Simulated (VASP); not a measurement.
Output of a VASP run:

OUTCAR:
```
 ion  position               nearest neighbor table
   1  0.000  0.000  0.000-   2 2.84   2 2.84   2 2.84   2 2.84   2 2.84   2 2.84
   2  0.500  0.500  0.500-   1 2.84   1 2.84   1 2.84   1 2.84   1 2.84   1 2.84
  LATTYP: Found a face centered cubic cell.
 ALAT       =     5.6814100000
 Subroutine PRICEL returns:
 Original cell was already a primitive cell.
 Subroutine GETGRP returns: Found 48 space group operations
The static configuration has the point symmetry O_h .
The dynamic configuration has the point symmetry O_h .
 Subroutine INISYM returns: Found 48 space group operations
 Subroutine IBZKPT returns following result:
 Found     47 irreducible k-points:

 Following reciprocal coordinates:
            Coordinates               Weight
  0.000000  0.000000  0.000000      1.000000
  0.100000  0.000000  0.000000      8.000000
  0.200000  0.000000  0.000000      8.000000
  0.300000  0.000000  0.000000      8.000000
  0.400000  0.000000  0.000000      8.000000
  0.500000  0.000000  0.000000      4.000000
  0.100000  0.100000  0.000000      6.000000
  0.200000  0.100000  0.000000     24.000000
  0.300000  0.100000  0.000000     24.000000
  0.400000  0.100000  0.000000     24.000000
  0.500000  0.100000  0.000000     24.000000
 -0.400000  0.100000  0.000000     24.000000
 -0.300000  0.100000  0.000000     24.000000
 -0.200000  0.100000  0.000000     24.000000
 -0.100000  0.100000  0.000000     12.000000
  0.200000  0.200000  0.000000      6.000000
  0.300000  0.200000  0.000000     24.000000
  0.400000  0.200000  0.000000     24.000000
  0.500000  0.200000  0.000000     24.000000
 -0.400000  0.200000  0.000000     24.000000
 -0.300000  0.200000  0.000000     24.000000
 -0.200000  0.200000  0.000000     12.000000
  0.300000  0.300000  0.000000      6.000000
  0.400000  0.300000  0.000000     24.000000
  0.500000  0.300000  0.000000     24.000000
 -0.400000  0.300000  0.000000     24.000000
 -0.300000  0.300000  0.000000     12.000000
  0.400000  0.400000  0.000000      6.000000
  0.500000  0.400000  0.000000     24.000000
 -0.400000  0.400000  0.000000     12.000000
  0.500000  0.500000  0.000000      3.000000
  0.300000  0.200000  0.100000     24.000000
  0.400000  0.200000  0.100000     48.000000
  0.500000  0.200000  0.100000     48.000000
 -0.400000  0.200000  0.100000     24.000000
  0.400000  0.300000  0.100000     24.000000
  0.500000  0.300000  0.100000     48.000000
 -0.400000  0.300000  0.100000     48.000000
 -0.300000  0.300000  0.100000     48.000000
 -0.200000  0.300000  0.100000     24.000000
   k-points           NKPTS =     47   k-points in BZ     NKDIM =     47   number of bands    NBANDS=     12
   number of dos      NEDOS =    301   number of ions     NIONS =      2
   total plane-waves  NPLWV =  64000
   dimension x,y,z NGX =    40 NGY =   40 NGZ =   40
   dimension x,y,z NGXF=    80 NGYF=   80 NGZF=   80
   ions per type =               1   1
   PREC   = accura    normal or accurate (medium, high low for compatibility)
   ISTART =      0    job   : 0-new  1-cont  2-samecut
   ICHARG =      2    charge: 1-file 2-atom 10-const
   ISPIN  =      1    spin polarized calculation?
   LNONCOLLINEAR =      F non collinear calculations
   LSORBIT =      F    spin-orbit coupling
   INIWAV =      1    electr: 0-lowe 1-rand  2-diag
   ENCUT  =  800.0 eV  58.80 Ry    7.67 a.u.   9.26  9.26  9.26*2*pi/ulx,y,z
   NELM   =    100;   NELMIN=  2; NELMDL= -5     # of ELM steps
   EDIFF  = 0.1E-05   stopping-criterion for ELM
   LREAL  =      F    real-space projection
   NLSPLINE    = F    spline interpolate recip. space projectors
   LMAXMIX     =    4 max onsite mixed and CHGCAR
   VOSKOWN=      0    Vosko Wilk Nusair interpolation
   EDIFFG = 0.1E-04   stopping-criterion for IOM
   NSW    =      0    number of steps for IOM
   NBLOCK =      1;   KBLOCK =      1    inner block; outer block
   IBRION =     -1    ionic relax: 0-MD 1-quasi-New 2-CG
...
```

OSZICAR:
```
       N       E                     dE             d eps       ncg     rms          rms(c)
DAV:   1     0.579116743736E+02    0.57912E+02   -0.10234E+04  1128   0.175E+03
DAV:   2    -0.129693477462E+02   -0.70881E+02   -0.65478E+02  1364   0.265E+02
DAV:   3    -0.162114774714E+02   -0.32421E+01   -0.31828E+01  1632   0.411E+01
DAV:   4    -0.163572903771E+02   -0.14581E+00   -0.14555E+00  1584   0.886E+00
DAV:   5    -0.163616001240E+02   -0.43097E-02   -0.43090E-02  1640   0.124E+00    0.280E+01
DAV:   6    -0.151820659558E+02    0.11795E+01   -0.28411E+00  1300   0.960E+00    0.210E+01
DAV:   7    -0.151432131186E+02    0.38853E-01   -0.84297E-01  1748   0.541E+00    0.825E+00
DAV:   8    -0.151349776442E+02    0.82355E-02   -0.15611E-01  1296   0.247E+00    0.383E-01
DAV:   9    -0.151320928708E+02    0.28848E-02   -0.22169E-02  1336   0.889E-01    0.196E-01
DAV:  10    -0.151319039751E+02    0.18890E-03   -0.12307E-03  1396   0.310E-01    0.220E-01
DAV:  11    -0.151319297413E+02   -0.25766E-04   -0.12947E-04  1708   0.101E-01    0.753E-02
DAV:  12    -0.151319261530E+02    0.35882E-05   -0.10011E-05  1332   0.322E-02    0.155E-02
DAV:  13    -0.151319264440E+02   -0.29096E-06   -0.19062E-06  1248   0.101E-02
   1 F= -.15131926E+02 E0= -.15131909E+02  d E =-.522894E-04
```

**OUTCAR**
```
------------------------ aborting loop because EDIFF is reached ----------------------------------------
  FORCE on cell =-STRESS in cart. coord.  units (eV):
  Direction    XX          YY          ZZ          XY          YZ          ZX
  --------------------------------------------------------------------------------------
  Total       -0.1545152     -0.1545152     -0.1545152      0.0000000      0.0000000     -0.0000000
  in kB       -5.3997482     -5.3997482     -5.3997482      0.0000000      0.0000000     -0.0000000
  external PRESSURE =      -5.3997482 kB  Pullay stress =       0.0000000 kB
  volume of cell :       45.85
      direct lattice vectors                 reciprocal lattice vectors
     0.000000000  2.840705000  2.840705000    -0.176012645  0.176012645  0.176012645
     2.840705000  0.000000000  2.840705000     0.176012645 -0.176012645  0.176012645
     2.840705000  2.840705000  0.000000000     0.176012645  0.176012645 -0.176012645
 POSITION                                       TOTAL-FORCE (eV/Angst)
 -----------------------------------------------------------------------------------
      0.00000      0.00000      0.00000         0.000000      0.000000      0.000000
      2.84070      2.84070      2.84070        -0.000000     -0.000000     -0.000000
 -----------------------------------------------------------------------------------
    total drift:                                0.000000     -0.000000     -0.000000
  FREE ENERGIE OF THE ION-ELECTRON SYSTEM (eV)
  ---------------------------------------------------
  free  energy   TOTEN  =       -15.1319264440 eV

  energy  without entropy=      -15.1318741546  energy(sigma->0) =      -15.13190901
```
(Selected blocks of OUTCAR.)

File POSCAR:
```
YP
1
    0.0000000000     2.8407050000     2.8407050000
    2.8407050000     0.0000000000     2.8407050000
    2.8407050000     2.8407050000     0.0000000000
Y P
1 1
Direct
  0.0000000000   0.0000000000   0.0000000000
  0.5000000000   0.5000000000   0.5000000000
```

Q: Write an INCAR and KPOINTS that could have produced this output.

A: This is not unique; one that fits is the input of the run itself, PBE GGA, plane waves, VASP's PBE PAW potentials (set 64).

INCAR:
```
# general
SYSTEM   =  YP
PREC     =  Accurate
ENCUT    =  800
LREAL    =  .FALSE.
LASPH    =  .TRUE.

# electronic loop
EDIFF    =  1E-6
NELM     =  100
ALGO     =  Normal
LMAXMIX  =  4

# smearing
ISMEAR   =  1
SIGMA    =  0.1

# functional
GGA      =  PE

# ions
ISIF     =  2

# output
LWAVE    =  .FALSE.
LCHARG   =  .FALSE.
```

**KPOINTS**
```
Regular mesh
0
gamma
 10 10 10
```

POTCAR, in this order: Y_sv P_h (PBE.64 set). Program: vasp_std.

The structure comes from a computed database's YP entry (Fm-3m); how it stands against other phases isn't given here. The cell was not relaxed at this level. The run is one of a series of settings (ENCUT = 800, POTCAR Y_sv P_h (PBE.64 set) against the base run), some of them coarse on purpose.
